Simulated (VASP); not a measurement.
Computed with LDA (Ceperley-Alder, Perdew-Zunger), VASP's LDA PAW potentials (set 64) (plane waves; VASP).

The input files of a VASP run:

INCAR:
```
! general
SYSTEM   =  Hg
PREC     =  Accurate
ENCUT    =  300   ! plane-wave cut-off (eV)
LREAL    =  .FALSE.
LASPH    =  .TRUE.   ! aspherical one-centre terms

! electronic loop
EDIFF    =  1E-6   ! SCF stop (eV)
NELM     =  100
ALGO     =  Normal
LMAXMIX  =  6

! smearing
ISMEAR   =  -1   ! Fermi-Dirac
SIGMA    =  0.1   ! width (eV)

! ions
ISIF     =  2   ! forces and stress, cell fixed

! output
LWAVE    =  .FALSE.
LCHARG   =  .FALSE.
```

File POSCAR:
```
Hg
1
    5.4667000000     0.0000000000     0.0000000000
   -2.7333500000     4.7343010000     0.0000000000
    0.0000000000     0.0000000000     3.1852200000
Hg
3
Direct
  0.3030270000   0.6589520000   0.4828880000
  0.6780850000   0.3406730000   0.4974520000
  0.0188880000   0.0003750000   0.0196590000
```

KPOINTS:
```
Automatic mesh
0
Gamma
5 5 7
0 0 0
```

POTCAR, in this order: Hg (LDA.64 set). Program: vasp_std.

The resulting files:

**OSZICAR**
```
       N       E                     dE             d eps       ncg     rms          rms(c)
DAV:   1     0.200669046663E+03    0.20067E+03   -0.13691E+04  3942   0.101E+03
DAV:   2     0.325713705265E+01   -0.19741E+03   -0.19050E+03  4094   0.319E+02
DAV:   3    -0.266692618885E+01   -0.59241E+01   -0.58899E+01  4364   0.604E+01
DAV:   4    -0.268676505439E+01   -0.19839E-01   -0.19836E-01  4184   0.299E+00
DAV:   5    -0.268683740655E+01   -0.72352E-04   -0.72338E-04  4514   0.176E-01    0.475E+00
DAV:   6    -0.258715303471E+01    0.99684E-01   -0.25902E-01  4172   0.508E+00    0.375E+00
DAV:   7    -0.257506020930E+01    0.12093E-01   -0.41079E-02  4304   0.154E+00    0.163E+00
DAV:   8    -0.257358484278E+01    0.14754E-02   -0.48007E-03  4118   0.825E-01    0.119E-01
DAV:   9    -0.257357533659E+01    0.95062E-05   -0.14061E-04  4610   0.120E-01    0.339E-02
DAV:  10    -0.257357823403E+01   -0.28974E-05   -0.12494E-05  4256   0.438E-02    0.314E-03
DAV:  11    -0.257357828853E+01   -0.54500E-07   -0.14542E-06  2314   0.121E-02
   1 F= -.25735783E+01 E0= -.25659889E+01  d E =-.151787E-01
```

### OUTCAR
```
------------------------ aborting loop because EDIFF is reached ----------------------------------------
  FORCE on cell =-STRESS in cart. coord.  units (eV):
  Direction    XX          YY          ZZ          XY          YZ          ZX
  --------------------------------------------------------------------------------------
  Total       -2.2415921     -2.4946140     -2.6290024      0.2413450     -0.0114489      0.0047276
  in kB      -43.5658944    -48.4834375    -51.0953086      4.6905987     -0.2225117      0.0918816
  external PRESSURE =     -47.7148801 kB  Pullay stress =       0.0000000 kB
  volume of cell :       82.44
      direct lattice vectors                 reciprocal lattice vectors
     5.466700000  0.000000000  0.000000000     0.182925714  0.105612212  0.000000000
    -2.733350000  4.734301000  0.000000000     0.000000000  0.211224424  0.000000000
     0.000000000  0.000000000  3.185220000     0.000000000  0.000000000  0.313950057
 POSITION                                       TOTAL-FORCE (eV/Angst)
 -----------------------------------------------------------------------------------
     -0.14459      3.11968      1.53810         0.250355      0.090655     -0.002121
      2.77571      1.61285      1.58449        -0.204117     -0.120991     -0.005463
      0.10223      0.00178      0.06262        -0.046238      0.030336      0.007584
 -----------------------------------------------------------------------------------
    total drift:                               -0.000319     -0.000035     -0.000533
  FREE ENERGIE OF THE ION-ELECTRON SYSTEM (eV)
  ---------------------------------------------------
  free  energy   TOTEN  =        -2.5735782885 eV

  energy  without entropy=       -2.5583996074  energy(sigma->0) =       -2.56598895
```
(Selected blocks of OUTCAR.)

The structure comes from a computed database's Hg entry; how it stands against other phases isn't given here. The cell was not relaxed at this level, atoms are displaced from their ideal sites.
